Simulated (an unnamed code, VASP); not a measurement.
# Be2Sn: VASP beside the unnamed code, part 2 of 2

Aim: how closely do two programs agree when they are given the same cell, functional and k mesh? The cell is generated by rule, not measured, and may not be a known phase. The cell is taken from a series of runs on this material, whose earlier steps may have relaxed, scaled, displaced or heated it; both programs get it as it stands.

VASP 6.6.1 and the unnamed code.

So far: Set-up; VASP: zone-centre phonons, PBEsol.

The structure was built from a prototype and need not be the compound's stable phase.

### Step 3. The unnamed code: zone-centre phonons, PBEsol

Level of this step: the unnamed code beside VASP: Kohn-Sham DFT, plane waves, PBEsol (unnamed code).

The unnamed code runs on its default PAW (the set named soft_2) files.

The same cell, functional, mesh and smearing now go to the unnamed code, which takes its cutoff from its data sets.

Input file input.yaml:

```yaml
crystal:
  lattice:
    - [0.0, 2.8806534513, 2.8806534513]
    - [2.8806534513, 0.0, 2.8806534513]
    - [2.8806534513, 2.8806534513, 0.0]
  atoms:
    - { symbol: Sn, position: [0.0, 0.0, 0.0] }
    - { symbol: Be, position: [0.25, 0.25, 0.25] }
    - { symbol: Be, position: [0.75, 0.75, 0.75] }
kpoints:
  mp_grid: { grid: [12, 12, 12] }
hamiltonian:
  xc: pbesol
scf:
  occupations: { method: methfessel_paxton, width: 0.15 }
output:
  eigenvalues: true
phonons:
  method: dfpt
```

The run is started by

```console
$ dft run input.yaml --threads 4 --pin off --max-ram 7168MiB --backend cpu --events-out ev --progress --plain --runs-dir out
```

Numbers of over 12 decimals in the logs are rounded to 6 here.

What it wrote:

```text
zone centre: on kpoints.mp_grid the ground state, and the responses unless they are solved on pairs of k-points, stand on 163 of the mesh's 1728 k-points, reduced under 8 symmetry operations, with k and −k counted as one. Each operation leaves every solved displacement unchanged or reverses it
Engine: dft, aarch64-unknown-linux-gnu
Pseudopotentials: kind: paw
Pseudopotential: Sn, paw, valence charge 14, recommended cutoff 420 eV (normal), Sn.paw
Pseudopotential: Be, paw, valence charge 2, recommended cutoff 420 eV (normal), Be.paw
Functional definition: PBEsol
  exchange = pbesol_x
  correlation = pbesol_c
Crystal: 3 atoms, lattice volume = 47.808 Å³
Basis set: ecut = 420 eV, 941 PW (Γ), exchange–correlation on 60×60×60 points (8 copies of the dense FFT grid, shifted against one another)
Bands: 13, of which v1, the nominal top of the filled ones, is band 9 counted from 1 (8 counted from 0)
Symmetry: 48 space group operations
k-points: 163 of 1728 (irreducible under 8 space group operations, time reversal used)
Non-local potential: Sn, projectors of the file, l = 0: 2, l = 1: 2, l = 2: 2, l = 3: 2
Non-local potential: Be, projectors of the file, l = 0: 2, l = 1: 2, l = 2: 1
PAW form: soft (Blöchl's): semilocal exchange-correlation on the pseudo side does not see the compensation charge
PAW frozen core: Sn, regenerated for the run's functional, and the local potential with it (the file was generated under x = pbe(κ = 0.804, μ = 0.219515), c = pbe(β = 0.066725))
PAW frozen core: Be, regenerated for the run's functional, and the local potential with it (the file was generated under x = pbe(κ = 0.804, μ = 0.219515), c = pbe(β = 0.066725))
PAW one-centre angular grid: Sn, 590 points (default); XC on 64 Gauss nodes
PAW one-centre angular grid: Be, 110 points (default); XC on 64 Gauss nodes
Initial density: superposition of atomic densities (neutral atoms: chi_scale 0, normalization atom), corrected by the library's trained network
Initial wavefunctions: pseudopotential atomic-orbital guess
Functional: x = pbesol(κ = 0.804, μ = 0.123457), c = pbesol(β = 0.046)
SCF iter   1: F=—  HF=-6128.936229 eV  |F-HF|=—  |Δ(HF+E_count)|=         —  Δρ=3.66e-3  dr2=7.79e-3  ethr=1.77e-3  ⟨swp⟩=5.1  Hψ=12169  notcnv=0
preconditioner: auto → none  [insulator: Δε(μ)=0.108 eV  Ē_g=17.394 eV  σ=0.150 eV  W_gap=0.57  n_scr=14 (ndim 8)  ℏωp=22.8 eV  f_vac=0.005  D(μ)=0.38/eV (n_scr^D=0)  ε∞_Penn≈2.7]
SCF iter   2: F=—  HF=-6128.934368 eV  |F-HF|=—  |Δ(HF+E_count)|=   1.86e-3  S|Δr|=    0.00e0  Δρ=1.97e-3  dr2=1.82e-3  ethr=4.33e-5  ⟨swp⟩=1.0  Hψ=3431  notcnv=0
SCF iter   3: F=—  HF=-6128.934523 eV  |F-HF|=—  |Δ(HF+E_count)|=   1.56e-4  S|Δr|=    0.00e0  Δρ=1.07e-3  dr2=6.17e-4  ethr=1.01e-5  ⟨swp⟩=2.0  Hψ=3583  notcnv=0
SCF iter   4: F=—  HF=-6128.934192 eV  |F-HF|=—  |Δ(HF+E_count)|=   3.32e-4  S|Δr|=    0.00e0  Δρ=2.78e-4  dr2=3.29e-5  ethr=3.43e-6  ⟨swp⟩=2.1  Hψ=3501  notcnv=0
SCF iter   5: F=—  HF=-6128.934180 eV  |F-HF|=—  |Δ(HF+E_count)|=   1.22e-5  S|Δr|=    0.00e0  Δρ=1.50e-4  dr2=8.34e-6  ethr=1.83e-7  ⟨swp⟩=2.0  Hψ=3581  notcnv=0
SCF iter   6: F=—  HF=-6128.934177 eV  |F-HF|=—  |Δ(HF+E_count)|=   3.09e-6  S|Δr|=    0.00e0  Δρ=7.18e-5  dr2=2.03e-6  ethr=4.64e-8  ⟨swp⟩=2.0  Hψ=3556  notcnv=0
SCF iter   7: F=—  HF=-6128.934175 eV  |F-HF|=—  |Δ(HF+E_count)|=   1.80e-6  S|Δr|=    0.00e0  Δρ=1.85e-5  dr2=1.32e-7  ethr=1.13e-8  ⟨swp⟩=2.6  Hψ=3423  notcnv=0
SCF iter   8: F=—  HF=-6128.934175 eV  |F-HF|=—  |Δ(HF+E_count)|=   6.65e-8  S|Δr|=    0.00e0  Δρ=2.12e-6  dr2=1.59e-9  ethr=7.34e-10  ⟨swp⟩=2.0  Hψ=3409  notcnv=0
SCF iter   9: F=-6128.934175 eV  HF=-6128.934175 eV  |F-HF|=1.82e-12  |Δ(HF+E_count)|=  6.90e-10  S|Δr|=    0.00e0  Δρ=9.50e-8  dr2=3.02e-12  ethr=1.00e-12  ⟨swp⟩=5.2  Hψ=11166  notcnv=0
SCF 1 converged in 9 iterations: F = -6128.934175 eV  dr2 = 3.02e-12
  greatest PAW one-centre occupation: 0.990 electrons in one spin orbital (limit 2), on the Sn atom at site 0 (counted from 0), in its partial waves of l = 2
DFPT response loops at Γ: preconditioner auto → Kerker (q_TF=auto, 2.318 Å⁻¹) (partly filled bands, converged f_vac=0.000); β = 1.00, the filter's whole step (`scf.mixing.beta` (0.50) is not read by the response loops under this deck's `scf.mixing.preconditioner`; to damp them name `kerker` or `kerker_dos`, under which they read `scf.mixing.beta`, and type it under 1.00, their step now; both keys bind the ground state too); Broyden in place of MSR1
SCF converged after 9 iterations
Stability not checked: this state was not tested for a lower state beside it, because cold or Methfessel-Paxton smearing, or corrected tetrahedra, fill the levels in a way that the test cannot read (fill_not_monotonic; see scf.lower_state_search)
Free energy (F): -6128.934175 eV
Harris-Foulkes:  -6128.934175 eV  (|F-HF|=1.82e-12)
Internal energy: -6128.934991 eV  (E = F + TS)
E sigma→0 (E₀):  -6128.934379 eV
Entropy (-TS):   0.000816 eV (0.272 meV/atom)
Fermi energy:    8.944193 eV
--- Per-component energies (eV) ---
  E_band       = -94.757585
  E_kinetic    = 226.317464
  E_local      = -1085.996438  (includes V_loc(G=0)·N_el)
  E_nonlocal   = -21.225888
  E_hartree    = 642.406538
  E_xc         = -416.473472
  E_vxc        = -136.388821  (∫ρ·V_xc dr)
  E_paw        = -4182.283860  (= ΣΔE_a)
  E_vpaw       = -362.276982  (= ΣTr[D̂ρ^β])
  E_aug_tail   = -0.000001  (compensation charges beyond the density's cutoff)
  E_ewald      = -1291.983236
  E_core_change = 0.303902  (= ΣΔE_core)
  E_smearing   = 0.000816  (= −TS)
  E_closure    = 0.000000  (closes the sum)
  Σ components = -6128.934175   (vs F -6128.934175, Δ=0.00e0)
--- Band table (eV; the first three rows and the last of 163) ---
  k-point 0: bands = [... 5 lower, -2.4664, 9.7333, 9.7333, 9.7333, 9.9531, 9.9531, 9.9531, 12.8135]
  k-point 1: bands = [... 5 lower, -2.3848, 8.3066, 9.1941, 9.1941, 10.4936, 10.4936, 10.7940, 13.0176]
  k-point 2: bands = [... 5 lower, -2.1417, 6.6586, 8.6465, 8.6465, 10.9226, 10.9226, 11.0185, 13.3423]
  k-point 162: bands = [... 5 lower, 0.6921, 3.6715, 3.6715, 4.5091, 11.7372, 11.7372, 13.1480, 13.6026]
--- Phonons (Γ-DFPT): 2 representative perturbations + reference, on 163 of 1728 k-points (Σ response iterations 6) ---
  k mesh reduced under 8 symmetry operations, with k and −k counted as one. Each operation leaves every solved displacement unchanged or reverses it
  ASR residual: 1.552e-4 → 0.000e0 eV/Å²; symmetrization residual: 1.296e-8 eV/Å²
  ASR residual per site (eV/Å²): 1.55e-4 4.49e-6 4.49e-6
  Γ frequencies (cm⁻¹): 0.00 0.00 0.00 297.42 297.42 297.42 357.66 357.66 357.66
  non-analytic LO–TO correction: not included (Born effective charges unavailable; polar crystals: no LO–TO splitting at Γ)
```

Run time: 8 s. Hardware: 4 threads of Arm Neoverse V2, shared host.

The column dr2 measures how far the density is from self-consistency, as an energy; F and HF (Harris–Foulkes) agree once it is small.

### Step 4. Differences

Known differences besides the potentials themselves: the cutoff is 420 eV in the unnamed code and 600 eV in VASP; the unnamed code makes its cores anew for this functional, VASP keeps those of its PBE data sets. Total energies have different zeros and are not compared.

Compared:

| quantity | unnamed code | VASP | difference |
| --- | --- | --- | --- |
| optical mode 1 to 3 (cm⁻¹) | 297.4 | 297.5 | -0.02 % |
| optical mode 4 to 6 (cm⁻¹) | 357.7 | 358.3 | -0.18 % |

Modes are paired by rising frequency, not by their patterns, so a pair may set unlike modes beside each other; they are those without the splitting of longitudinal modes.

### Step 5. What came out

| Property | Result |
| --- | --- |
| r.m.s. difference of the optical zone-centre modes, each program's sorted by frequency (zone-centre phonons, PBEsol) | 0.46 cm⁻¹ |

The r.m.s. difference of the optical zone-centre modes, each program's sorted by frequency is 0.46 cm⁻¹ (zone-centre phonons, PBEsol). Such differences can come from data sets, numerical settings and the points named under the comparisons, not from the functional's error against experiment.

[Lines on the potential files, build, host, timing and source positions are cut from VASP's logs without a mark.]

[Logs are printed without paths, hosts, clocks, repeated set-up lines and the standing remarks that a program may print on its own settings, such as how far it seeks lower states.]

[Hosts, paths, dates, database ids (printed as entryN), source tags and the programs' standing remarks are cut or masked in the printed files.]

[VASP runs that did not converge can be left out without a line of their own.]
